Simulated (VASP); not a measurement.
Method: PBEsol GGA, VASP's PBE PAW potentials (set 64) (plane waves; VASP).

The input files of a VASP run:

INCAR:
```
ALGO = Normal
DIPOL = 0.123 0.137 0.151
EDIFF = 1E-7
ENCUT = 520
GGA = PS
ISIF = 2
ISMEAR = 0
LASPH = T
LCALCPOL = T
LCHARG = F
LMAXMIX = 6
LREAL = F
LWAVE = F
NELM = 100
PREC = Accurate
SIGMA = 0.01
SYSTEM = LiTaO3
```

KPOINTS:
```
Automatic mesh
0
Gamma
6 6 6
0 0 0
```

POSCAR:
```
LiTaO3
1
    2.5716038307     1.4847165701     4.5943081498
   -2.5716038307     1.4847165701     4.5943081498
   -0.0000000000    -2.9694321408     4.5943081505
Li Ta O
2 2 6
Direct
  0.7172045848   0.7172045848   0.7172045848
  0.2172045848   0.2172045848   0.2172045848
  0.0013945205   0.0013945205   0.0013945205
  0.5013945205   0.5013945205   0.5013945205
  0.7750272543   0.3831778610   0.1350087793
  0.1350087793   0.7750272543   0.3831778610
  0.3831778610   0.1350087793   0.7750272543
  0.6350087793   0.8831778610   0.2750272543
  0.8831778610   0.2750272543   0.6350087793
  0.2750272543   0.6350087793   0.8831778610
```

POTCAR, in this order: Li_sv Ta_pv O (PBE.64 set). Program: vasp_std.

Output

**OSZICAR**
```
       N       E                     dE             d eps       ncg     rms          rms(c)
DAV:   1     0.597799791981E+03    0.59780E+03   -0.35107E+04  2432   0.177E+03
DAV:   2    -0.540858443034E+02   -0.65189E+03   -0.63030E+03  3008   0.479E+02
DAV:   3    -0.100677572729E+03   -0.46592E+02   -0.46367E+02  3276   0.125E+02
DAV:   4    -0.102989519143E+03   -0.23119E+01   -0.23088E+01  4084   0.227E+01
DAV:   5    -0.103175284585E+03   -0.18577E+00   -0.18575E+00  3252   0.360E+00    0.523E+01
DAV:   6    -0.881735969608E+02    0.15002E+02   -0.75234E+01  2708   0.505E+01    0.207E+01
DAV:   7    -0.878950631297E+02    0.27853E+00   -0.39797E+00  2824   0.111E+01    0.122E+01
DAV:   8    -0.877916045280E+02    0.10346E+00   -0.59452E-01  3022   0.502E+00    0.111E+00
DAV:   9    -0.877857911726E+02    0.58134E-02   -0.49065E-02  3392   0.131E+00    0.307E-01
DAV:  10    -0.877851995445E+02    0.59163E-03   -0.96697E-03  2910   0.664E-01    0.115E-01
DAV:  11    -0.877853508499E+02   -0.15131E-03   -0.10321E-03  2852   0.205E-01    0.561E-02
DAV:  12    -0.877853819006E+02   -0.31051E-04   -0.13524E-04  3320   0.727E-02    0.114E-02
DAV:  13    -0.877853813464E+02    0.55415E-06   -0.11392E-05  3080   0.234E-02    0.335E-03
DAV:  14    -0.877853816415E+02   -0.29507E-06   -0.13031E-06  2866   0.690E-03    0.155E-03
DAV:  15    -0.877853816706E+02   -0.29131E-07   -0.19673E-07  1764   0.254E-03
   1 F= -.87785382E+02 E0= -.87785382E+02  d E =-.267960E-14
```

File OUTCAR:
```
------------------------ aborting loop because EDIFF is reached ----------------------------------------
  FORCE on cell =-STRESS in cart. coord.  units (eV):
  Direction    XX          YY          ZZ          XY          YZ          ZX
  --------------------------------------------------------------------------------------
  Total       -0.0143529     -0.0143529      0.0021495      0.0000000      0.0000000     -0.0000000
  in kB       -0.2184899     -0.2184899      0.0327216      0.0000000      0.0000000     -0.0000000
  external PRESSURE =      -0.1347527 kB  Pullay stress =       0.0000000 kB
  volume of cell :      105.25
      direct lattice vectors                 reciprocal lattice vectors
     2.571603831  1.484716570  4.594308150     0.194431193  0.112254896  0.072553535
    -2.571603831  1.484716570  4.594308150    -0.194431193  0.112254896  0.072553535
     0.000000000 -2.969432141  4.594308150     0.000000000 -0.224509792  0.072553559
 POSITION                                       TOTAL-FORCE (eV/Angst)
 -----------------------------------------------------------------------------------
      0.00000      0.00000      9.88518         0.000000      0.000000      0.018126
      0.00000      0.00000      2.99371         0.000000      0.000000      0.018126
      0.00000      0.00000      0.01922         0.000000     -0.000000     -0.009036
      0.00000      0.00000      6.91068         0.000000     -0.000000     -0.009036
      1.00768      1.31871      5.94142         0.007099      0.001481     -0.003030
     -1.64587      0.21332      5.94142        -0.004832      0.005407     -0.003030
      0.63819     -1.53203      5.94142        -0.002267     -0.006888     -0.003030
     -0.63819      1.43740      8.23858         0.002267     -0.006888     -0.003030
      1.56392     -0.16601      8.23858        -0.007099      0.001481     -0.003030
     -0.92573     -1.27139      8.23858         0.004832      0.005407     -0.003030
 -----------------------------------------------------------------------------------
    total drift:                                0.000000      0.000006     -0.000537
  FREE ENERGIE OF THE ION-ELECTRON SYSTEM (eV)
  ---------------------------------------------------
  free  energy   TOTEN  =       -87.7853816706 eV

  energy  without entropy=      -87.7853816706  energy(sigma->0) =      -87.78538167

            Ionic dipole moment: p[ion]=(   -13.12547    -4.91738    14.94722 ) |e| Angst

 Total electronic dipole moment: p[elc]=(     0.00000     0.00000     5.20900 ) |e| Angst
```
(Selected blocks of OUTCAR.)

The structure comes from a computed database's LiTaO3 entry (R3c); how it stands against other phases isn't given here. It was relaxed first.
